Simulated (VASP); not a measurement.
The system is AlTlS2.

```
CELL_PARAMETERS angstrom
3.47001 0.00000 0.00000
0.00000 3.47001 0.00000
0.00000 0.00000 4.90734
ATOMIC_POSITIONS crystal
Tl 0.00000 0.00000 0.00000
S 0.00000 0.00000 0.50000
S 0.50000 0.50000 0.00000
Al 0.50000 0.50000 0.50000
```

The cell was built by a generator and needn't be a form met in nature.

```yaml
Program: VASP 6.6.1
Task: relaxation of cell and atoms
Functional: PBE
Potentials_or_basis: VASP PAW PBE potentials, release 64 (Tl_d, S, Al)
Cutoff: 600 eV
k_mesh: 6 × 6 × 6
Occupations: fermi-dirac, width 0.02 eV
Spin: no spin polarisation
```

At the start: pressure 52.6 GPa; volume 14.77 Å³/atom.

Problem. Where does the relaxation end?

Solution. Over 19 steps the energy falls by 800.1 meV/atom and the volume is 21.75 Å³/atom (+47.2 %); space group P4/mmm (No. 123, to 0.05 Å).

The path:
| step | energy change (eV) | largest force (eV/Å) | pressure (GPa) | volume (Å³) |
| --- | --- | --- | --- | --- |
| 1 | 0.0000 | 0.0000 | 52.60 | 59.09 |
| 2 | -2.4180 | 0.0000 | -8.05 | 111.02 |
| 3 | -3.1954 | 0.0000 | 0.34 | 86.18 |
| 4 | -3.1958 | 0.0000 | -0.15 | 86.90 |
| 5 | -3.1962 | 0.0000 | 0.00 | 86.66 |
| 6 | -3.1963 | 0.0000 | 0.21 | 86.37 |
| 7 | -3.1964 | 0.0000 | 0.24 | 86.34 |
| 8 | -3.1968 | 0.0000 | 0.32 | 86.25 |
| 9 | -3.1970 | 0.0000 | 0.47 | 86.06 |
| 10 | -3.1967 | 0.0000 | 0.92 | 85.67 |
| 11 | -3.1974 | 0.0000 | 0.57 | 85.96 |
| 12 | -3.1976 | 0.0000 | 0.73 | 85.81 |
| 13 | -3.1976 | 0.0000 | 0.67 | 85.87 |
| 14 | -3.1979 | 0.0000 | 0.66 | 85.90 |
| 15 | -3.1985 | 0.0000 | 0.63 | 86.00 |
| 16 | -3.1988 | 0.0000 | 0.58 | 86.21 |
| 17 | -3.1993 | 0.0000 | 0.46 | 86.35 |
| 18 | -3.2002 | 0.0000 | 0.14 | 86.78 |
| 19 | -3.2003 | 0.0000 | 0.00 | 86.98 |

Final structure:
```
Tl S Al
1.0
     4.00029    0.00000    0.00000
     0.00000    4.00029    0.00000
     0.00000    0.00000    5.43554
Tl S Al
1 2 1
Direct
  0.00000 0.00000 0.00000
  0.00000 0.00000 0.50000
  0.50000 0.50000 0.00000
  0.50000 0.50000 0.50000
```

Caveat: the volume moved by over 15 % at a fixed basis, so the end points are rough.

Time and hardware: the PBE cell relaxation behind this (4 atoms in its input) took 3.2 min of wall time on one MPI rank of Intel Xeon 6975P-C (Granite Rapids). Launch command: `mpirun -np 1 vasp_std > vasp.out`. The host was shared with other jobs.
